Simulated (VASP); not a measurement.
Output of a VASP run:

OSZICAR:
```
...
   6 F= -.14264082E+02 E0= -.14264082E+02  d E =-.173692E-03
       N       E                     dE             d eps       ncg     rms          rms(c)
DAV:   1    -0.142647373101E+02   -0.65519E-03   -0.21427E-02  1016   0.198E+00    0.140E-01
DAV:   2    -0.142642654976E+02    0.47181E-03   -0.15073E-03  1021   0.587E-01    0.733E-02
DAV:   3    -0.142641112598E+02    0.15424E-03   -0.40665E-04  1007   0.312E-01    0.228E-02
DAV:   4    -0.142641078185E+02    0.34413E-05   -0.31859E-05  1198   0.513E-02    0.110E-02
DAV:   5    -0.142641074104E+02    0.40812E-06   -0.19699E-06   657   0.196E-02
   7 F= -.14264107E+02 E0= -.14264107E+02  d E =-.198939E-03
       N       E                     dE             d eps       ncg     rms          rms(c)
DAV:   1    -0.142642312150E+02   -0.12340E-03   -0.44791E-03   880   0.656E-01    0.501E-02
DAV:   2    -0.142641989181E+02    0.32297E-04   -0.27690E-04   986   0.198E-01    0.249E-02
DAV:   3    -0.142641841759E+02    0.14742E-04   -0.27441E-05  1011   0.782E-02    0.119E-02
DAV:   4    -0.142641811693E+02    0.30065E-05   -0.72386E-06  1158   0.332E-02    0.423E-03
DAV:   5    -0.142641806584E+02    0.51097E-06   -0.48794E-07   458   0.722E-03
   8 F= -.14264181E+02 E0= -.14264181E+02  d E =-.732479E-04
       N       E                     dE             d eps       ncg     rms          rms(c)
DAV:   1    -0.142648505656E+02   -0.66940E-03   -0.40649E-02   902   0.199E+00    0.148E-01
DAV:   2    -0.142645368087E+02    0.31376E-03   -0.23894E-03   979   0.589E-01    0.752E-02
DAV:   3    -0.142644045546E+02    0.13225E-03   -0.25020E-04  1006   0.232E-01    0.362E-02
DAV:   4    -0.142643809710E+02    0.23584E-04   -0.63498E-05  1248   0.979E-02    0.125E-02
DAV:   5    -0.142643786166E+02    0.23544E-05   -0.55866E-06  1015   0.220E-02    0.457E-03
DAV:   6    -0.142643781411E+02    0.47547E-06   -0.33578E-07   452   0.626E-03
   9 F= -.14264378E+02 E0= -.14264378E+02  d E =-.270731E-03
       N       E                     dE             d eps       ncg     rms          rms(c)
DAV:   1    -0.142665454694E+02   -0.21669E-02   -0.16221E-01   895   0.399E+00    0.298E-01
DAV:   2    -0.142653175761E+02    0.12279E-02   -0.97170E-03   978   0.118E+00    0.152E-01
DAV:   3    -0.142647914143E+02    0.52616E-03   -0.96501E-04   998   0.454E-01    0.734E-02
DAV:   4    -0.142646944453E+02    0.96969E-04   -0.27135E-04  1228   0.204E-01    0.249E-02
DAV:   5    -0.142646874591E+02    0.69861E-05   -0.25802E-05  1193   0.460E-02    0.858E-03
DAV:   6    -0.142646866094E+02    0.84971E-06   -0.13380E-06   610   0.113E-02
  10 F= -.14264687E+02 E0= -.14264687E+02  d E =-.579199E-03
       N       E                     dE             d eps       ncg     rms          rms(c)
DAV:   1    -0.142722777279E+02   -0.75903E-02   -0.64696E-01   887   0.799E+00    0.601E-01
DAV:   2    -0.142674875386E+02    0.47902E-02   -0.39072E-02   978   0.233E+00    0.304E-01
DAV:   3    -0.142654063386E+02    0.20812E-02   -0.36834E-03  1008   0.879E-01    0.150E-01
DAV:   4    -0.142649936630E+02    0.41268E-03   -0.11428E-03  1220   0.425E-01    0.486E-02
DAV:   5    -0.142649722184E+02    0.21445E-04   -0.11407E-04  1158   0.961E-02    0.163E-02
DAV:   6    -0.142649704850E+02    0.17334E-05   -0.62626E-06  1052   0.223E-02    0.454E-03
DAV:   7    -0.142649702438E+02    0.24130E-06   -0.11197E-06   519   0.156E-02
  11 F= -.14264970E+02 E0= -.14264970E+02  d E =-.862833E-03
```

OUTCAR:
```
------------------------ aborting loop because EDIFF is reached ----------------------------------------
  FORCE on cell =-STRESS in cart. coord.  units (eV):
  Direction    XX          YY          ZZ          XY          YZ          ZX
  --------------------------------------------------------------------------------------
  Total       -0.0230799     -0.0230799      0.0424663     -0.0000000     -0.0000000      0.0000000
  in kB       -0.5315205     -0.5315206      0.9779826     -0.0000000     -0.0000000      0.0000000
  external PRESSURE =      -0.0283528 kB  Pullay stress =       0.0000000 kB
  volume of cell :       69.57
      direct lattice vectors                 reciprocal lattice vectors
     3.654551566 -0.000000000  0.000000000     0.273631383  0.157981139 -0.000000000
    -1.827275783  3.164934773 -0.000000000     0.000000000  0.315962278 -0.000000000
    -0.000000000  0.000000000  6.014859594    -0.000000000  0.000000000  0.166254920
  FREE ENERGIE OF THE ION-ELECTRON SYSTEM (eV)
  ---------------------------------------------------
  free  energy   TOTEN  =       -14.2649702438 eV

  energy  without entropy=      -14.2649702438  energy(sigma->0) =      -14.26497024

 reached required accuracy - stopping structural energy minimisation
```
(Selected blocks of OUTCAR.)

**POSCAR**
```
SnS2
1
    3.6596851242     0.0000000000     0.0000000000
   -1.8298425621     3.1693805658    -0.0000000000
    0.0000000000     0.0000000000     5.9081302443
Sn S
1 2
Direct
  1.0000000000   0.0000000000   0.0000000000
  0.3333330000   0.6666670000   0.2487159659
  0.6666670000   0.3333330000   0.7512840341
```

Task: Reconstruct the remaining input files.

Result: One answer among several that fit: the input of the run itself, PBEsol GGA, plane waves, VASP's PBE PAW potentials (set 64).

**INCAR**
```
SYSTEM = SnS2
PREC = Accurate; ENCUT = 480; LREAL = .FALSE.
LASPH = .TRUE.
EDIFF = 1E-6; NELM = 100; ALGO = Normal
LMAXMIX = 4
ISMEAR = 0; SIGMA = 0.05
GGA = PS
IBRION = 2; NSW = 60; ISIF = 3
EDIFFG = -0.02
LWAVE = .FALSE.; LCHARG = .FALSE.
```

KPOINTS:
```
Automatic
0
gamma
6 6 4
0 0 0
```

POTCAR, in this order: Sn_d S (PBE.64 set). Program: vasp_std.

Without a dispersion term in the relaxation, distances and binding between the weakly bound layers, chains or molecules are unreliable, and so is what depends on them.

The compound is SnS2 in the 1T layered structure. This run relaxes it. Symmetry was kept, so distortions that lower it aren't found. The start is the result of an earlier pass.
